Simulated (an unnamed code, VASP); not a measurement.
# Cross-check of MoWS4 between VASP and the unnamed code

One calculation is typed for both programs; each brings its own data sets. How far apart do they land? Of the first pair: The structure shown is the start of the unnamed-code relaxation below; VASP solves that cell, so the two are compared at the walk's first step.

Calculated with the unnamed code; plane waves, with VASP 6.6.1 beside it; PBE with D3(BJ).

### Step 1. The structure

The cell holds 6 atoms: 1 Mo, 4 S and 1 W. Its edges and angles: a = 3.185 Å, b = 3.185 Å, c = 45.800 Å, α = 90.0°, β = 90.0°, γ = 120.0°. Vacuum lies along c.

As a file:

```cif
data_structure
_symmetry_space_group_name_H-M 'P 1'
_symmetry_Int_Tables_number 1
_cell_length_a 3.1850
_cell_length_b 3.1850
_cell_length_c 45.8000
_cell_angle_alpha 90.000
_cell_angle_beta 90.000
_cell_angle_gamma 120.000
_cell_volume 402.36
loop_
_atom_site_label
_atom_site_type_symbol
_atom_site_fract_x
_atom_site_fract_y
_atom_site_fract_z
_atom_site_occupancy
Mo1 Mo 0.33333 0.66667 0.43297 1
S2 S 0.66667 0.33333 0.46725 1
S3 S 0.66667 0.33333 0.39869 1
S4 S 0.66667 0.33333 0.60131 1
S5 S 0.66667 0.33333 0.53275 1
W6 W 0.00000 0.00000 0.56703 1
```

### Step 2. The unnamed code: relaxation, PBE with D3(BJ)

The unnamed code runs on its default PAW (the set named soft_2) files.

The two programs are compared at the cell with which this relaxation starts, whose forces are those of its first step.

input.yaml reads:

```yaml
crystal:
  lattice:
    - [3.185, 0.0, 0.0]
    - [-1.5925, 2.7582909111, 0.0]
    - [0.0, 0.0, 45.8]
  atoms:
    - { symbol: Mo, position: [0.3333333333, 0.6666666667, 0.4329694323] }
    - { symbol: S, position: [0.6666666667, 0.3333333333, 0.4672489083] }
    - { symbol: S, position: [0.6666666667, 0.3333333333, 0.3986899563] }
    - { symbol: W, position: [0.0, 0.0, 0.5670305677] }
    - { symbol: S, position: [0.6666666667, 0.3333333333, 0.6013100437] }
    - { symbol: S, position: [0.6666666667, 0.3333333333, 0.5327510917] }
  periodic: [true, true, false]
kpoints:
  mp_grid: { grid: [9, 9, 1] }
hamiltonian:
  xc: pbe
  dispersion: d3bj
scf:
  occupations: { method: fermi_dirac, width: 0.02 }
relax:
  f_tol: 0.01
  max_steps: 100
  cell: {}
```

Command:

```
> dft run input.yaml --threads 3 --pin off --max-ram 64512MiB --backend cuda --devices 1 --max-vram 24GiB --events-out ev --progress --plain --runs-dir out
```

Numbers of over 12 decimals in the logs are rounded to 6 here.

The log of the run:

```text
GPUs: using 1 of 1 available (devices: 1).
Engine: dft, x86_64-unknown-linux-gnu
Pseudopotentials: kind: paw
Pseudopotential: Mo, paw, valence charge 14, recommended cutoff 420 eV (normal), Mo.paw
Pseudopotential: S, paw, valence charge 6, recommended cutoff 420 eV (normal), S.paw
Pseudopotential: W, paw, valence charge 14, recommended cutoff 420 eV (normal), W.paw
Functional definition: PBE
  parameter kappa = 0.804
  parameter beta = 0.066725
  exchange = pbe_x(kappa = kappa, mu = beta*pi^2/3)
  correlation = pbe_c(beta = beta)
device memory: the entry about to start is reckoned to put 2.7 GiB on a device that reports 44.0 GiB free (of which the cap on the GPU budget leaves the run 24.0 GiB)
GPU FFT provider: cuFFT
GPU libraries: cuBLAS 13.8.2, cuFFT 12.4.0, cuSOLVER 12.3.4
Crystal: 6 atoms, lattice volume = 402.360 Å³
Basis set: ecut = 420 eV, 7917 PW (Γ), exchange–correlation on 48×48×640 points (8 copies of the dense FFT grid, shifted against one another)
Bands: 32, of which v1, the nominal top of the filled ones, is band 26 counted from 1 (25 counted from 0)
Symmetry: 6 space group operations
Space group: P3m1 (ITA 156), of the structure as read, at distance tolerance 7.4e-5 Å
k-points: 12 of 81 (time reversal used)
Non-local potential: Mo, projectors of the file, l = 0: 3, l = 1: 2, l = 2: 2, l = 3: 1
Non-local potential: S, projectors of the file, l = 0: 2, l = 1: 2, l = 2: 2
Non-local potential: W, projectors of the file, l = 0: 3, l = 1: 2, l = 2: 2, l = 3: 1
PAW form: soft (Blöchl's): semilocal exchange-correlation on the pseudo side does not see the compensation charge
PAW one-centre angular grid: Mo, 590 points (default); XC on 64 Gauss nodes
PAW one-centre angular grid: S, 110 points (default); XC on 64 Gauss nodes
PAW one-centre angular grid: W, 590 points (default); XC on 64 Gauss nodes
Initial density: superposition of atomic densities (neutral atoms: chi_scale 0, normalization atom), corrected by the library's trained network
Initial wavefunctions: pseudopotential atomic-orbital guess
GPU buffer pool allocated for 184320 grid points (all kernels)
GPU transforms: local potential and band sums: pruned to the plane-wave sphere, on 24×24×320
Functional: x = pbe(κ = 0.804, μ = 0.219515), c = pbe(β = 0.066725)
SCF iter   1: F=—  HF=-18956.185591 eV  |F-HF|=—  |Δ(HF+E_count)|=         —  Δρ=2.83e-3  dr2=3.44e-2  ethr=1.77e-3  ⟨swp⟩=16.7  Hψ=3155  notcnv=0
preconditioner: auto → Resta (q_TF=auto, 1.940 Å⁻¹)  ε∞=2.9  [insulator: Δε(μ)=1.064 eV  Ē_g=7.980 eV  σ=0.020 eV  W_gap=1.00  n_scr=28 (ndim 8)  ℏωp=11.1 eV  f_vac=0.716  D(μ)=0.00/eV (n_scr^D=0)  ε∞_Penn≈2.9  vacuum switching on, ρ_ref=4.6e-3 e/Å³]
SCF iter   2: F=—  HF=-18956.194757 eV  |F-HF|=—  |Δ(HF+E_count)|=   9.17e-3  Δρ=1.71e-3  dr2=1.61e-2  ethr=6.61e-5  ⟨swp⟩=4.7  Hψ=1135  notcnv=0  defer=12
SCF iter   3: F=—  HF=-18956.195877 eV  |F-HF|=—  |Δ(HF+E_count)|=   1.12e-3  Δρ=1.04e-3  dr2=3.40e-3  ethr=3.10e-5  ⟨swp⟩=3.5  Hψ=735  notcnv=0  defer=12
SCF iter   4: F=—  HF=-18956.198340 eV  |F-HF|=—  |Δ(HF+E_count)|=   2.46e-3  Δρ=5.45e-4  dr2=3.74e-3  ethr=6.54e-6  ⟨swp⟩=3.3  Hψ=805  notcnv=0  defer=12
SCF iter   5: F=—  HF=-18956.198351 eV  |F-HF|=—  |Δ(HF+E_count)|=   1.11e-5  Δρ=1.55e-4  dr2=1.36e-4  ethr=6.54e-6  ⟨swp⟩=3.2  Hψ=680  notcnv=0  defer=12
SCF iter   6: F=—  HF=-18956.198350 eV  |F-HF|=—  |Δ(HF+E_count)|=   1.33e-6  Δρ=6.75e-5  dr2=6.81e-5  ethr=2.61e-7  ⟨swp⟩=3.2  Hψ=945  notcnv=0  defer=12
SCF iter   7: F=—  HF=-18956.198312 eV  |F-HF|=—  |Δ(HF+E_count)|=   3.78e-5  Δρ=3.58e-5  dr2=1.46e-5  ethr=1.31e-7  ⟨swp⟩=2.7  Hψ=599  notcnv=0  defer=12
SCF iter   8: F=—  HF=-18956.198311 eV  |F-HF|=—  |Δ(HF+E_count)|=   9.84e-7  Δρ=1.15e-5  dr2=8.01e-7  ethr=2.82e-8  ⟨swp⟩=3.0  Hψ=684  notcnv=0  defer=12
SCF iter   9: F=—  HF=-18956.198312 eV  |F-HF|=—  |Δ(HF+E_count)|=   5.96e-7  Δρ=9.19e-6  dr2=9.30e-7  ethr=1.54e-9  ⟨swp⟩=3.2  Hψ=850  notcnv=0  defer=12
SCF iter  10: F=-18956.198311 eV  HF=-18956.198312 eV  |F-HF|=6.81e-8  |Δ(HF+E_count)|=   1.05e-7  Δρ=2.06e-6  dr2=8.36e-8  ethr=1.92e-10  ⟨swp⟩=6.0  Hψ=2180  notcnv=0
SCF 1 converged in 10 iterations: F = -18956.198311 eV  dr2 = 8.36e-8
  greatest PAW one-centre occupation: 1.000 electrons in one spin orbital (limit 2), on the W atom at site 3 (counted from 0), in its partial waves of l = 0
relax step   1: F+E_penalty+E_count = -18956.19831149 eV  Δ(F+E_penalty+E_count) = +0.000e0 eV  max|allowed force component| = 7.202e-1 eV/Å  Δτ_max = 0.0000 Å  P = -3.908 N/m  Ω = 402.360 Å³  fix = [c, alpha, beta]  reactions: c -0.000 N/m  (10 SCF iters, dr2 threshold 1.00e-7 eV, accepted)
[...]
relax step   4: F+E_penalty+E_count = -18956.31351089 eV  Δ(F+E_penalty+E_count) = -7.786e-3 eV  max|allowed force component| = 1.017e-2 eV/Å  Δτ_max = 0.0309 Å  P = +0.044 N/m  Ω = 394.642 Å³  energy of the carried Pulay correction = +2.926e-4 eV  fix = [c, alpha, beta]  reactions: c +0.000 N/m  (8 SCF iters, dr2 threshold 6.00e-7 eV, accepted)
[...]
relax step   5: F+E_penalty+E_count = -18956.31354851 eV  Δ(F+E_penalty+E_count) = -3.763e-5 eV  max|allowed force component| = 1.222e-3 eV/Å  Δτ_max = 0.0052 Å  P = -0.002 N/m  Ω = 394.701 Å³  energy of the carried Pulay correction = +2.904e-4 eV  fix = [c, alpha, beta]  reactions: c -0.000 N/m  (10 SCF iters, dr2 threshold 6.47e-9 eV, accepted)
[...]
relax step   6: F+E_penalty+E_count = -18956.31326282 eV  Δ(F+E_penalty+E_count) = +2.857e-4 eV  max|allowed force component| = 1.271e-3 eV/Å  Δτ_max = 0.0000 Å  P = -0.002 N/m  Ω = 394.701 Å³  fix = [c, alpha, beta]  reactions: c -0.000 N/m  stress off target by 2.18e-3 N/m on what of the cell is left free  SCF on the basis re-selected at this cell (its energy is not comparable with the rows above)  (8 SCF iters)
basis re-selected at this cell: Δ(F+E_penalty+E_count) = +2.857e-4 eV, ΔP = -0.000 N/m vs the last step (what re-selecting the basis moved, of the pressure what is left beyond the Pulay correction that the steps carried, after the strain that the cell walked since its last selection, with what the two solves' SCF thresholds leave and, on support functions, any second-order correction that the steps lacked; it is no m [...]
SCF converged after 8 iterations
Free energy (F): -18956.313263 eV
Harris-Foulkes:  -18956.313263 eV  (|F-HF|=9.82e-11)
Internal energy: -18956.313263 eV  (E = F + TS)
E sigma→0 (E₀):  -18956.313263 eV
Fermi energy:    -4.864492 eV
--- Per-component energies (eV) ---
  E_band       = -1198.226958
  E_kinetic    = 1323.184955
  E_local      = -213831.224157  (includes V_loc(G=0)·N_el)
  E_nonlocal   = 256.528933
  E_hartree    = 106081.078574
  E_xc         = -840.954502
  E_vxc        = -820.386761  (∫ρ·V_xc dr)
  E_paw        = -14164.707266  (= ΣΔE_a)
  E_vpaw       = -288.486900  (= ΣTr[D̂ρ^β])
  E_aug_tail   = -0.000024  (compensation charges beyond the density's cutoff)
  E_ewald      = 102221.903529
  E_disp       = -2.123306  (pairwise vdW)
  E_smearing   = -0.000000  (= −TS)
  E_closure    = 0.000000  (closes the sum)
  Σ components = -18956.313263   (vs F -18956.313263, Δ=0.00e0)
--- Forces (eV/Å), atoms counted from 1 ---
  atom   1  Mo     0.00000000    -0.00000000    -0.00059099
  atom   2  S      0.00000000    -0.00000000     0.00127082
  atom   3  S      0.00000000    -0.00000000     0.00083934
  atom   4  W      0.00000000    -0.00000000     0.00055826
  atom   5  S      0.00000000     0.00000000    -0.00107761
  atom   6  S      0.00000000    -0.00000000    -0.00100012
  max |Σ_I F_I| component: 2.98e-7 eV/Å
--- 2D stress c σ (N/m, compression-positive) ---
       -0.002178       0.000000      -0.000000
        0.000000      -0.002178      -0.000000
       -0.000000      -0.000000      -0.000000
  P = ½ c Tr σ = -0.0022 N/m
--- Band table (eV; the first three rows and the last of 12) ---
[... rows of the band table ...]
--- Relaxed structure (5 steps of the walk, 5 accepted, 1 SCFs on fresh bases) ---
  F+E_penalty+E_count = -18956.31326282 eV   max|allowed force component| = 1.271e-3 eV/Å   (the final SCF, on the basis selected at the relaxed cell)
  cell:  # Å, volume = 394.7014 Å³
    - [3.154542, -1.1271783273795275e-18, 0]
    - [-1.577271, 2.731913, 0]
    - [0, 0, 45.8]
  atoms:
    - { symbol: Mo, position: [0.333333, 0.666667, 0.427539] }
    - { symbol: S, position: [0.666667, 0.333333, 0.461716] }
    - { symbol: S, position: [0.666667, 0.333333, 0.393323] }
    - { symbol: W, position: [9.571843703311029e-18, -8.635067969019559e-17, 0.572461] }
    - { symbol: S, position: [0.666667, 0.333333, 0.606910] }
    - { symbol: S, position: [0.666667, 0.333333, 0.538052] }
```

Run time: 12 s. Hardware: 1 × NVIDIA H100 80GB HBM3 (shared by up to 3 runs) with 3 threads of AMD EPYC 7R13 (Zen 3), shared host.

In the SCF lines HF is the Harris–Foulkes energy and dr2 the Hartree energy of the density residual, in eV; the loop may stop once dr2 is under the threshold and the program's other checks hold. Hψ counts applications of the Hamiltonian.

### Step 3. VASP: single point, PBE with D3(BJ), start cell, pair 1

The same cell, functional, mesh and smearing now go to VASP, with its own data sets.

Lines of VASP's logs that name or quote its potential files are left out.

INCAR reads:

```
SYSTEM = MoWS4
PREC = Accurate
ENCUT = 520
EDIFF = 1E-06
NELM = 120
ISMEAR = -1
SIGMA = 0.02
LREAL = .FALSE.
ALGO = Normal
GGA = PE
IVDW = 12
NBANDS = 28
LASPH = .TRUE.
LORBIT = 11
LWAVE = .FALSE.
LCHARG = .FALSE.
ISIF = 2
LDIPOL = .TRUE.
IDIPOL = 3
DIPOL = 0.5 0.5 0.5
LVHAR = .TRUE.
GGA_COMPAT = .FALSE.
EFERMI = MIDGAP
NELMDL = -8
KPAR = 2
```

POSCAR reads:

```
MoWS4
1.0
    3.1850000000      0.0000000000      0.0000000000
   -1.5925000000      2.7582910000      0.0000000000
    0.0000000000      0.0000000000     45.8000000000
Mo S W
1 4 1
Direct
    0.3333333938      0.6666667875      0.4329694323
    0.6666666062      0.3333332125      0.4672489083
    0.6666666062      0.3333332125      0.3986899563
    0.6666666062      0.3333332125      0.6013100437
    0.6666666062      0.3333332125      0.5327510917
    0.0000000000      0.0000000000      0.5670305677
```

KPOINTS reads:

```
Automatic mesh
0
Gamma
9 9 1
0 0 0
```

Potentials, in the order of the species: Mo_sv, S and W (PBE family, release 64).

Command:

```
> mpirun -np 2 vasp_std
```

The log of the run:

```text
[banner, memory and clock lines left out]
running    2 mpi-ranks, on    1 nodes
 distrk:  each k-point on    1 cores,    2 groups
 distr:  one band on    1 cores,    1 groups

 POSCAR found type information on POSCAR MoS W
 POSCAR found :  3 types and       6 ions
 LDA part: xc-table for (Slater+PW92), standard interpolation
 POSCAR, INCAR and KPOINTS ok, starting setup
 FFT: planning ... GRIDC
 FFT: planning ... GRID_SOFT
 FFT: planning ... GRID
 WAVECAR not read
 entering main loop
       N       E                     dE             d eps       ncg     rms          rms(c)
DAV:   1     0.316951971327E+03    0.31695E+03   -0.19160E+04   864   0.119E+03
DAV:   2    -0.107308606023E+02   -0.32768E+03   -0.32058E+03   992   0.246E+02
DAV:   3    -0.474139925167E+02   -0.36683E+02   -0.36435E+02   812   0.831E+01
DAV:   4    -0.483222526664E+02   -0.90826E+00   -0.90191E+00   924   0.145E+01
DAV:   5    -0.483475089604E+02   -0.25256E-01   -0.25216E-01   996   0.233E+00
DAV:   6    -0.483482953080E+02   -0.78635E-03   -0.78616E-03   968   0.394E-01
DAV:   7    -0.483483283153E+02   -0.33007E-04   -0.33003E-04  1020   0.700E-02
DAV:   8    -0.483483291408E+02   -0.82550E-06   -0.82523E-06   848   0.102E-02    0.360E+01
DAV:   9    -0.459964440849E+02    0.23519E+01   -0.18574E+01   800   0.219E+01    0.160E+01
DAV:  10    -0.458532784020E+02    0.14317E+00   -0.10303E+01   744   0.168E+01    0.918E+00
DAV:  11    -0.453549412178E+02    0.49834E+00   -0.21256E+00   764   0.852E+00    0.279E+00
DAV:  12    -0.453546049074E+02    0.33631E-03   -0.17816E-01   912   0.223E+00    0.104E+00
DAV:  13    -0.453493435812E+02    0.52613E-02   -0.17288E-02   916   0.803E-01    0.448E-01
DAV:  14    -0.453482767138E+02    0.10669E-02   -0.60947E-03   956   0.387E-01    0.161E-01
[...]
DAV:  22    -0.453482779905E+02   -0.37036E-04   -0.33290E-06   616   0.532E-03    0.192E-03
DAV:  23    -0.453482923074E+02   -0.14317E-04   -0.21615E-07   540   0.199E-03    0.103E-03
DAV:  24    -0.453483160546E+02   -0.23747E-04   -0.40617E-07   548   0.190E-03    0.721E-04
DAV:  25    -0.453483279293E+02   -0.11875E-04   -0.41415E-07   564   0.146E-03    0.523E-04
DAV:  26    -0.453483346641E+02   -0.67348E-05   -0.12159E-07   484   0.857E-04    0.250E-04
DAV:  27    -0.453483382023E+02   -0.35382E-05   -0.76122E-08   480   0.576E-04    0.222E-04
DAV:  28    -0.453483401234E+02   -0.19211E-05   -0.33834E-08   444   0.393E-04    0.126E-04
DAV:  29    -0.453483408415E+02   -0.71807E-06   -0.10792E-08   412   0.236E-04
   1 F= -.47521643E+02 E0= -.47521643E+02  d E =-.917091E-12
```

(Continued in part 2 of 2.)

[Lines on the potential files, build, host, timing and source positions are cut from VASP's logs without a mark.]

[Logs are printed without paths, hosts, clocks, repeated set-up lines and the standing remarks that a program may print on its own settings, such as how far it seeks lower states.]

[Hosts, paths, dates, database ids (printed as entryN), source tags and the programs' standing remarks are cut or masked in the printed files.]

[VASP runs that did not converge can be left out without a line of their own.]
